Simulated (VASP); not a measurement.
VASP runs on Al3Pt2 (space group P-3m1) share one base input (PBE GGA, plane waves, VASP's PBE PAW potentials (set 64)) and change the settings named in each case.

**INCAR**
```
SYSTEM=Al3Pt2
PREC=Accurate; ENCUT=400; LREAL=.FALSE.
LASPH=.TRUE.
EDIFF=1E-6; NELM=100; ALGO=Normal
LMAXMIX=6
ISMEAR=1; SIGMA=0.1
GGA=PE
ISIF=2
LWAVE=.FALSE.; LCHARG=.FALSE.
```

KPOINTS:
```
Automatic mesh
0
Gamma
8 8 6
0 0 0
```

File POSCAR:
```
Al3Pt2
1
    4.2071400000     0.0000000000     0.0000000000
   -2.1035700000     3.6434900000     0.0000000000
    0.0000000000     0.0000000000     5.1889600000
Al Pt
3 2
Direct
  0.0000000000   0.0000000000   0.0000000000
  0.3333330000   0.6666670000   0.6468300000
  0.6666670000   0.3333330000   0.3531700000
  0.3333330000   0.6666670000   0.1661300000
  0.6666670000   0.3333330000   0.8338700000
```

POTCAR, in this order: Al Pt (PBE.64 set). Program: vasp_std.

```json
[
 {"change": "base run", "E(σ→0) (eV/atom)": "-5.6714", "pressure (GPa)": "3.75", "largest force (eV/Å)": "0.040", "−TS (eV)": "0.0017"},
 {"change": "IVDW = 12", "E(σ→0) (eV/atom)": "-6.1559", "pressure (GPa)": "-1.40", "largest force (eV/Å)": "0.054", "−TS (eV)": "0.0017"},
 {"change": "GGA removed, LMIXTAU = .TRUE., METAGGA = R2SCAN", "E(σ→0) (eV/atom)": "-25.7365", "pressure (GPa)": "0.01", "largest force (eV/Å)": "0.014", "−TS (eV)": "0.0011"},
 {"change": "GGA = AM", "E(σ→0) (eV/atom)": "-6.0369", "pressure (GPa)": "-1.00", "largest force (eV/Å)": "0.202", "−TS (eV)": "0.0016"},
 {"change": "GGA = 91", "E(σ→0) (eV/atom)": "-5.6549", "pressure (GPa)": "___", "largest force (eV/Å)": "___", "−TS (eV)": "___"},
 {"change": "GGA = RP", "E(σ→0) (eV/atom)": "-5.2576", "pressure (GPa)": "6.28", "largest force (eV/Å)": "0.056", "−TS (eV)": "0.0017"},
 {"change": "AGGAC = 0.0, GGA = BO, LUSE_VDW = .TRUE., PARAM1 = 0.1833333333, PARAM2 = 0.22", "E(σ→0) (eV/atom)": "-3.7713", "pressure (GPa)": "3.80", "largest force (eV/Å)": "0.195", "−TS (eV)": "0.0017"}
]
```

Task: Complete the blanks.

Result: 
- GGA = 91, pressure (GPa): 4.53
- GGA = 91, largest force (eV/Å): 0.057
- GGA = 91, −TS (eV): 0.0018

Energies of different potentials or functionals have different zeros. Unless said otherwise, spin-orbit coupling is left out, though it shifts the bands of the heavy elements here.

Left out are runs that ran out of time, are held back, or changed the cell or the kind of run, fixed moments of cells without a moment, rows past the twelfth, gaps on odd meshes, pressures of charged cells and columns that move by less than the noise.

The structure comes from a computed database's Al3Pt2 entry (P-3m1); how it stands against other phases isn't given here. The cell was not relaxed at this level. The electron count is odd and the run is not spin-polarised, which forces a metal.
